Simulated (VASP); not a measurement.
Given:

```
Cr
1.0
    2.85732     0.00000     0.00000
    0.00000     2.85732     0.00000
    0.00000     0.00000     2.85732
Cr
2
Direct
  0.00000   0.00000   0.00000
  0.50000   0.50000   0.50000
```
Starting moments (μB, in the order of the record's atoms Cr Cr): 1.0 -1.0.

Level of theory: PBE GGA, VASP's PBE PAW potentials (set 64) (plane waves; VASP). Run with 480 eV cut-off, 12×12×12 Γ-centred mesh, first-order Methfessel-Paxton smearing of 0.10 eV, potentials Cr_pv.

Stress in GPa, positive for a compressed cell; the cube axes lie along x, y and z, and the ions stay on their sites.

```json
[
 {"strain": "none", "σxx": "1.25", "σyy": "1.25", "σzz": "1.25"},
 {"strain": "εxx = +2.0 %, εyy = +2.0 %", "σxx": "-7.64", "σyy": "-7.64", "σzz": "-0.47"},
 {"strain": "εyy = -0.5 %", "σxx": "1.60", "σyy": "3.50", "σzz": "1.60"}
]
```

Question: Fit C11 and C12 to these rows, and predict the stress for εzz = +4.0 %.

Answer: Least squares on Δσ_i = −C11 ε_i − C12 (ε_j + ε_k) over all components shown gives C11 = 403 GPa and C12 = 43 GPa, and so σxx, σyy, σzz = -0.47, -0.47, -14.86 GPa. The run gave -0.73, -0.73, -13.75 GPa; the difference holds the non-linear terms and numerical noise.

Left out are shears, moved atoms, failed runs and, from the fit, strains over 2.5 %.

The compound is Cr in the bcc, AFM order structure. The spin order is the one that the start imposed; others were not tried in this run.
